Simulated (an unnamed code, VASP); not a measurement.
# Cross-check of Zn (Zn strained to the junction's net) between VASP and the unnamed code

One calculation is typed for both programs; each brings its own data sets. How far apart do they land? The structure shown is the end of the unnamed-code relaxation below.

Calculated with the unnamed code; plane waves, with VASP 6.6.1 beside it; PBE.

## 1. Set-up

It takes space group P6_3/mmc (No. 194, hexagonal). The conventional cell has a = 2.711 Å, b = 2.711 Å, c = 4.820 Å, α = 90.00°, β = 90.00°, γ = 120.00°. Nearest to Zn lie 12 Zn at 2.71 to 2.87 Å.

As a file:

```cif
data_structure
_symmetry_space_group_name_H-M 'P6_3/mmc'
_symmetry_Int_Tables_number 194
_cell_length_a 2.7110
_cell_length_b 2.7110
_cell_length_c 4.8205
_cell_angle_alpha 90.000
_cell_angle_beta 90.000
_cell_angle_gamma 120.000
_cell_volume 30.68
loop_
_atom_site_label
_atom_site_type_symbol
_atom_site_symmetry_multiplicity
_atom_site_Wyckoff_symbol
_atom_site_fract_x
_atom_site_fract_y
_atom_site_fract_z
_atom_site_occupancy
Zn1 Zn 2 d 0.33333 0.66667 0.75000 1
```

## 2. The unnamed code: relaxation, PBE

The unnamed code runs on its default PAW (the set named soft_2) files.

This run makes the geometry at which the two programs are then compared.

input.yaml reads:

```yaml
crystal:
  lattice:
    - [2.711, 0.0, 0.0]
    - [-1.3555, 2.3477948697, 0.0]
    - [0.0, 0.0, 4.8835657895]
  atoms:
    - { symbol: Zn, position: [0.0, 0.0, 0.0] }
    - { symbol: Zn, position: [0.3333333333, 0.6666666667, 0.5] }
kpoints:
  mp_grid: { grid: [18, 18, 6] }
scf:
  occupations: { method: fermi_dirac, width: 0.1 }
  max_iter: 150
hamiltonian:
  xc: pbe
relax:
  f_tol: 0.01
  max_steps: 40
  cell: { fix: [a, b, angles] }
```

The run is started by

```bash
> dft run input.yaml --threads 4 --pin off --max-ram 16384MiB --backend cpu --events-out ev --progress --plain --runs-dir out
```

Numbers of over 12 decimals in the logs are rounded to 6 here.

The program printed:

```text
Engine: dft, aarch64-unknown-linux-gnu
Pseudopotentials: kind: paw
Pseudopotential: Zn, paw, valence charge 12, recommended cutoff 420 eV (normal), Zn.paw
Functional definition: PBE
  parameter kappa = 0.804
  parameter beta = 0.066725
  exchange = pbe_x(kappa = kappa, mu = beta*pi^2/3)
  correlation = pbe_c(beta = beta)
Crystal: 2 atoms, lattice volume = 31.083 Å³
Basis set: ecut = 420 eV, 635 PW (Γ), exchange–correlation on 40×40×72 points (8 copies of the dense FFT grid, shifted against one another)
Bands: 16, of which v1, the nominal top of the filled ones, is band 12 counted from 1 (11 counted from 0)
Symmetry: 24 space group operations
Space group: P63/mmc (ITA 194), of the structure as read, at distance tolerance 3.1e-5 Å
k-points: 148 of 1944
Non-local potential: Zn, projectors of the file, l = 0: 2, l = 1: 2, l = 2: 3, l = 3: 1
PAW form: soft (Blöchl's): semilocal exchange-correlation on the pseudo side does not see the compensation charge
PAW one-centre angular grid: Zn, 590 points (default); XC on 64 Gauss nodes
Initial density: superposition of atomic densities (neutral atoms: chi_scale 0, normalization atom), corrected by the library's trained network
Initial wavefunctions: pseudopotential atomic-orbital guess
Functional: x = pbe(κ = 0.804, μ = 0.219515), c = pbe(β = 0.066725)
SCF iter   1: F=—  HF=-6638.046351 eV  |F-HF|=—  |Δ(HF+E_count)|=         —  Δρ=1.32e-3  dr2=3.06e-4  ethr=1.77e-3  ⟨swp⟩=5.0  Hψ=11657  notcnv=0
preconditioner: auto → none  [metal: Δε(μ)=0.058 eV  Ē_g=12.887 eV  σ=0.100 eV  W_gap=0.14  n_scr=4 (ndim 8)  ℏωp=32.6 eV  f_vac=0.000  D(μ)=0.62/eV (n_scr^D=2)  sad-step TF]
SCF iter   2: F=—  HF=-6638.046385 eV  |F-HF|=—  |Δ(HF+E_count)|=   3.40e-5  Δρ=8.35e-4  dr2=1.03e-4  ethr=1.27e-6  ⟨swp⟩=2.1  Hψ=5365  notcnv=0
SCF iter   3: F=—  HF=-6638.046360 eV  |F-HF|=—  |Δ(HF+E_count)|=   2.52e-5  Δρ=3.60e-4  dr2=1.73e-5  ethr=4.29e-7  ⟨swp⟩=2.0  Hψ=3924  notcnv=0
SCF iter   4: F=—  HF=-6638.046388 eV  |F-HF|=—  |Δ(HF+E_count)|=   2.82e-5  Δρ=1.05e-4  dr2=1.92e-6  ethr=7.20e-8  ⟨swp⟩=2.0  Hψ=4157  notcnv=0
iter 5 did not close the SCF: its close was put off for the readings that it lacked (scf_convergence_deferred on its scf_iter line)
SCF iter   5: F=-6638.046388 eV  HF=-6638.046388 eV  |F-HF|=6.04e-9  |Δ(HF+E_count)|=   1.06e-8  Δρ=1.10e-5  dr2=2.29e-8  ethr=7.99e-9  ⟨swp⟩=2.0  Hψ=4072  notcnv=0
SCF iter   6: F=-6638.046388 eV  HF=-6638.046388 eV  |F-HF|=2.84e-9  |Δ(HF+E_count)|=   1.40e-8  Δρ=4.11e-6  dr2=2.66e-9  ethr=9.54e-11  ⟨swp⟩=2.6  Hψ=9367  notcnv=0
SCF 1 converged in 6 iterations: F = -6638.046388 eV  dr2 = 2.66e-9
  greatest PAW one-centre occupation: 0.981 electrons in one spin orbital (limit 2), on the Zn atom at site 1 (counted from 0), in its partial waves of l = 2
relax step   1: F+E_penalty+E_count = -6638.04638844 eV  Δ(F+E_penalty+E_count) = +0.000e0 eV  max|allowed force component| = 7.401e-17 eV/Å  Δτ_max = 0.0000 Å  P = -2.092 GPa  Ω = 31.083 Å³  fix = [a, b, alpha, beta, gamma]  reactions: a -3.048, b -3.048 GPa  (6 SCF iters, dr2 threshold 1.00e-7 eV, accepted)
[...]
relax step   2: F+E_penalty+E_count = -6638.04645484 eV  Δ(F+E_penalty+E_count) = -6.641e-5 eV  max|allowed force component| = 8.327e-17 eV/Å  Δτ_max = 0.0000 Å  P = -2.028 GPa  Ω = 31.046 Å³  energy of the carried Pulay correction = +2.743e-5 eV  fix = [a, b, alpha, beta, gamma]  reactions: a -2.965, b -2.965 GPa  (4 SCF iters, dr2 threshold 8.00e-8 eV, accepted)
[...]
relax step   3: F+E_penalty+E_count = -6638.04674367 eV  Δ(F+E_penalty+E_count) = -2.888e-4 eV  max|allowed force component| = 9.252e-17 eV/Å  Δτ_max = 0.0000 Å  P = -1.647 GPa  Ω = 30.825 Å³  energy of the carried Pulay correction = +1.886e-4 eV  fix = [a, b, alpha, beta, gamma]  reactions: a -2.448, b -2.448 GPa  (5 SCF iters, dr2 threshold 5.84e-8 eV, accepted)
[...]
relax step   4: F+E_penalty+E_count = -6638.04682601 eV  Δ(F+E_penalty+E_count) = -8.233e-5 eV  max|allowed force component| = 1.850e-16 eV/Å  Δτ_max = 0.0000 Å  P = -1.488 GPa  Ω = 30.735 Å³  energy of the carried Pulay correction = +2.543e-4 eV  fix = [a, b, alpha, beta, gamma]  reactions: a -2.223, b -2.223 GPa  (6 SCF iters, accepted)
[...]
relax step   5: F+E_penalty+E_count = -6638.04686851 eV  Δ(F+E_penalty+E_count) = -4.251e-5 eV  max|allowed force component| = 1.943e-16 eV/Å  Δτ_max = 0.0000 Å  P = -1.392 GPa  Ω = 30.682 Å³  energy of the carried Pulay correction = +2.936e-4 eV  fix = [a, b, alpha, beta, gamma]  reactions: a -2.086, b -2.086 GPa  (6 SCF iters, accepted)
[...]
relax step   6: F+E_penalty+E_count = -6638.04659080 eV  Δ(F+E_penalty+E_count) = +2.777e-4 eV  max|allowed force component| = 1.758e-16 eV/Å  Δτ_max = 0.0000 Å  P = -1.395 GPa  Ω = 30.682 Å³  fix = [a, b, alpha, beta, gamma]  reactions: a -2.088, b -2.088 GPa  stress off target by 9.43e-3 GPa on what of the cell is left free  SCF on the basis re-selected at this cell (its energy is not comparable with the rows above)  (5 SCF iters)
basis re-selected at this cell: Δ(F+E_penalty+E_count) = +2.777e-4 eV, ΔP = -0.003 GPa vs the last step (what re-selecting the basis moved, of the pressure what is left beyond the Pulay correction that the steps carried, after the strain that the cell walked since its last selection, with what the two solves' SCF thresholds leave and, on support functions, any second-order correction that the steps lacked; it is no m [...]
SCF converged after 5 iterations
Free energy (F): -6638.046591 eV
Harris-Foulkes:  -6638.046591 eV  (|F-HF|=9.09e-13)
Internal energy: -6638.025842 eV  (E = F + TS)
E sigma→0 (E₀):  -6638.036216 eV
Entropy (-TS):   -0.020749 eV (-10.375 meV/atom)
Fermi energy:    10.985579 eV
--- Per-component energies (eV) ---
  E_band       = 95.426911
  E_kinetic    = 261.640797
  E_local      = -3078.104458  (includes V_loc(G=0)·N_el)
  E_nonlocal   = 1221.427718
  E_hartree    = 1289.758072
  E_xc         = -275.176048
  E_vxc        = -104.901902  (∫ρ·V_xc dr)
  E_paw        = -3649.980246  (= ΣΔE_a)
  E_vpaw       = -784.150602  (= ΣTr[D̂ρ^β])
  E_aug_tail   = -0.000734  (compensation charges beyond the density's cutoff)
  E_ewald      = -2407.590943
  E_smearing   = -0.020749  (= −TS)
  E_closure    = -0.000000  (closes the sum)
  Σ components = -6638.046591   (vs F -6638.046591, Δ=0.00e0)
--- Forces (eV/Å), atoms counted from 1 ---
  atom   1  Zn     0.00000000     0.00000000     0.00000000
  atom   2  Zn    -0.00000000    -0.00000000     0.00000000
  max |Σ_I F_I| component: 1.85e-17 eV/Å
--- Stress (GPa, compression-positive) ---
       -2.088008      -0.000000       0.000000
       -0.000000      -2.088008       0.000000
        0.000000       0.000000      -0.009435
  P = ⅓ Tr σ = -1.3952 GPa (-13.952 kbar)
--- Relaxed structure (5 steps of the walk, 5 accepted, 1 SCFs on fresh bases) ---
  F+E_penalty+E_count = -6638.04659080 eV   max|allowed force component| = 1.758e-16 eV/Å   (the final SCF, on the basis selected at the relaxed cell)
  cell:  # Å, volume = 30.6817 Å³
    - [2.711000, 0, 0.0]
    - [-1.355500, 2.347795, 0.0]
    - [0.0, 0.0, 4.820479]
  atoms:
    - { symbol: Zn, position: [9.251858539620008e-18, -5.0885221963063406e-17, 0.0] }
    - { symbol: Zn, position: [0.333333, 0.666667, 0.500000] }
```

It took 5.7 s on 4 threads of Arm Neoverse V1, shared host; peak memory 0.37 GiB.

Reading the cycles: dr2 is the Hartree energy of the density residual (eV), the measure of convergence; HF is the Harris–Foulkes estimate of the energy, which meets the free energy F at convergence.

## 3. VASP: single point, PBE

The same cell, functional, mesh and smearing now go to VASP, with its own data sets.

Lines of VASP's logs that name or quote its potential files are left out.

INCAR reads:

```
SYSTEM = Zn
PREC = Accurate
ENCUT = 500
EDIFF = 1E-06
NELM = 120
ISMEAR = -1
SIGMA = 0.1
LREAL = .FALSE.
ALGO = Normal
GGA = PE
NBANDS = 18
LORBIT = 11
LWAVE = .FALSE.
LCHARG = .FALSE.
ISIF = 2
LASPH = .TRUE.
GGA_COMPAT = .FALSE.
```

POSCAR reads:

```
Zn
1.0
    2.7110000000      0.0000000000      0.0000000000
   -1.3555000000      2.3477948697      0.0000000000
    0.0000000000      0.0000000000      4.8204787264
Zn
2
Direct
    0.0000000000      1.0000000000      0.0000000000
    0.3333333334      0.6666666666      0.5000000000
```

KPOINTS reads:

```
Automatic mesh
0
Gamma
18 18 6
0 0 0
```

Potentials, in the order of the species: Zn (PBE family, release 64).

The run is started by

```bash
> mpirun -np 1 vasp_std
```

The program printed:

```text
[banner, memory and clock lines left out]
running    1 mpi-ranks, on    1 nodes
 distrk:  each k-point on    1 cores,    1 groups
 distr:  one band on    1 cores,    1 groups

 POSCAR found type information on POSCAR Zn
 POSCAR found :  1 types and       2 ions
 LDA part: xc-table for (Slater+PW92), standard interpolation
 POSCAR, INCAR and KPOINTS ok, starting setup
 FFT: planning ... GRIDC
 FFT: planning ... GRID_SOFT
 FFT: planning ... GRID
 WAVECAR not read
 entering main loop
       N       E                     dE             d eps       ncg     rms          rms(c)
DAV:   1     0.108240733274E+03    0.10824E+03   -0.12529E+04  5464   0.209E+03
DAV:   2     0.196425749543E+01   -0.10628E+03   -0.10303E+03  5346   0.295E+02
DAV:   3    -0.237933711803E+01   -0.43436E+01   -0.43280E+01  5946   0.684E+01
DAV:   4    -0.240357483571E+01   -0.24238E-01   -0.24230E-01  5946   0.524E+00
DAV:   5    -0.240360795259E+01   -0.33117E-04   -0.33116E-04  5692   0.173E-01    0.386E+00
DAV:   6    -0.221531018303E+01    0.18830E+00   -0.81998E-01  5724   0.191E+01    0.296E+00
DAV:   7    -0.220700415941E+01    0.83060E-02   -0.26833E-02  6714   0.281E+00    0.153E+00
DAV:   8    -0.220285985412E+01    0.41443E-02   -0.17374E-03  6998   0.626E-01    0.456E-02
DAV:   9    -0.220286799100E+01   -0.81369E-05   -0.20077E-04  7266   0.186E-01    0.352E-02
DAV:  10    -0.220287164114E+01   -0.36501E-05   -0.19281E-05  5506   0.496E-02    0.316E-03
DAV:  11    -0.220287143601E+01    0.20513E-06   -0.11066E-07  2970   0.573E-03
   1 F= -.22028714E+01 E0= -.21924850E+01  d E =-.207729E-01
```

From OUTCAR (step 3):

```text
ion  position               nearest neighbor table
   1  0.000  0.000  0.000-   2 2.87   2 2.87   2 2.87   2 2.87   2 2.87   2 2.87
   2  0.333  0.667  0.500-   1 2.87   1 2.87   1 2.87   1 2.87   1 2.87   1 2.87

  LATTYP: Found a hexagonal cell.
 ALAT       =     2.7110000000
 C/A-ratio  =     1.7781183056

 Subroutine GETGRP returns: Found 24 space group operations
 (whereof 12 operations were pure point group operations)

The static configuration has the point symmetry D_3h.
 The point group associated with its full space group is D_6h.

 Found    148 irreducible k-points:

   k-points           NKPTS =    148   k-points in BZ     NKDIM =    148   number of bands    NBANDS=     18

   dimension x,y,z NGX =    20 NGY =   20 NGZ =   36
   dimension x,y,z NGXF=    40 NGYF=   40 NGZF=   72

   ENCUT  =  500.0 eV  36.75 Ry    6.06 a.u.   4.94  4.94  8.79*2*pi/ulx,y,z

   NELECT =      24.0000    total number of electrons

 k-points in reciprocal lattice and weights: Automatic mesh
   0.00000000  0.00000000  0.00000000       0.001
   0.05555556  0.00000000  0.00000000       0.003
   0.11111111  0.00000000  0.00000000       0.003
   0.16666667 -0.00000000  0.00000000       0.003
   0.22222222  0.00000000  0.00000000       0.003
   0.27777778 -0.00000000  0.00000000       0.003
   0.33333333 -0.00000000  0.00000000       0.003
   0.38888889 -0.00000000  0.00000000       0.003
   0.44444444  0.00000000  0.00000000       0.003
[...]
0.33333333  0.27777778  0.50000000       0.006
   0.33333333  0.33333333  0.50000000       0.001

 average (electrostatic) potential at core
       1 -36.9378       2 -36.9378

 E-fermi :   3.1184

 k-point     1 :       0.0000    0.0000    0.0000
  band No.  band energies     occupation
    ...
      9      -4.2708      2.00000
     10      -4.0202      2.00000
     11      -4.0202      2.00000
     12      -0.3334      2.00000
     13       0.5121      2.00000
     14      18.0706      0.00000
     15      19.4919      0.00000
     16      19.4919      0.00000
     17      21.0926      0.00000
     18      21.2410      0.00000

 k-point     2 :       0.0556    0.0000    0.0000
  band No.  band energies     occupation
    ...
      9      -4.2795      2.00000
     10      -4.0673      2.00000
     11      -4.0183      2.00000
     12      -0.1943      2.00000
     13       0.5608      2.00000
     14      17.8972      0.00000
     15      18.1590      0.00000
     16      18.6577      0.00000
     17      20.1607      0.00000
     18      21.7567      0.00000

 k-point     3 :       0.1111    0.0000    0.0000
  band No.  band energies     occupation
    ...
      9      -4.3034      2.00000
     10      -4.1759      2.00000
     11      -4.0138      2.00000
     12       0.2004      2.00000
     13       0.7130      2.00000
     14      15.3771      0.00000
     15      17.3977      0.00000
     16      18.3973      0.00000
     17      19.3881      0.00000
     18      20.9515      0.00000

  Total       -0.3297517     -0.3297517      0.0380186      0.0000000     -0.0000000      0.0000000
  in kB      -17.2193936    -17.2193936      1.9853013      0.0000000     -0.0000000      0.0000000
  external PRESSURE =     -10.8178286 kB  Pullay stress =       0.0000000 kB

  energy-cutoff  :      500.00
  volume of cell :       30.68
      direct lattice vectors                 reciprocal lattice vectors
     2.711000000  0.000000000  0.000000000     0.368867577  0.212965795  0.000000000
    -1.355500000  2.347794870  0.000000000     0.000000000  0.425931589  0.000000000
     0.000000000  0.000000000  4.820478726     0.000000000  0.000000000  0.207448276

 POSITION                                       TOTAL-FORCE (eV/Angst)
 -----------------------------------------------------------------------------------
      0.00000      0.00000      0.00000         0.000000      0.000000      0.000000
      0.00000      1.56520      2.41024        -0.000000      0.000000      0.000000
 -----------------------------------------------------------------------------------
    total drift:                                0.000002     -0.000001      0.000000

  FREE ENERGIE OF THE ION-ELECTRON SYSTEM (eV)
  ---------------------------------------------------
  free  energy   TOTEN  =        -2.2028714360 eV

  energy  without entropy=       -2.1820985196  energy(sigma->0) =       -2.19248498

 total charge
# of ion       s       p       d       tot
------------------------------------------
    1        0.590   0.431   9.722  10.743
    2        0.590   0.431   9.722  10.743
--------------------------------------------------
tot          1.181   0.861  19.445  21.487

[... 3 further parts left out ...]
```

The run ends at a pressure of -1.08 GPa.

## 4. Side by side

Known differences besides the potentials themselves: the cutoff is 420 eV in the unnamed code and 500 eV in VASP; the unnamed code's pressure holds a Pulay correction, VASP's none. Total energies have different zeros and are not compared.

The two programs side by side:

```
      quantity  unnamed  VASP  difference
pressure (GPa)   -1.40  -1.08       -0.31
```

## 5. Results

```json
{
 "difference in pressure (single point, PBE)": "-0.31 GPa"
}
```

The difference in pressure is -0.31 GPa (single point, PBE), within the 1 GPa picked in this series as the mark of a large difference. How closely two codes agree says nothing of how well the functional describes the real material.

[Lines on the potential files, build, host, timing and source positions are cut from VASP's logs without a mark.]

[Logs are printed without paths, hosts, clocks, repeated set-up lines and the standing remarks that a program may print on its own settings, such as how far it seeks lower states.]

[Hosts, paths, dates, database ids (printed as entryN), source tags and the programs' standing remarks are cut or masked in the printed files.]

[VASP runs that did not converge can be left out without a line of their own.]
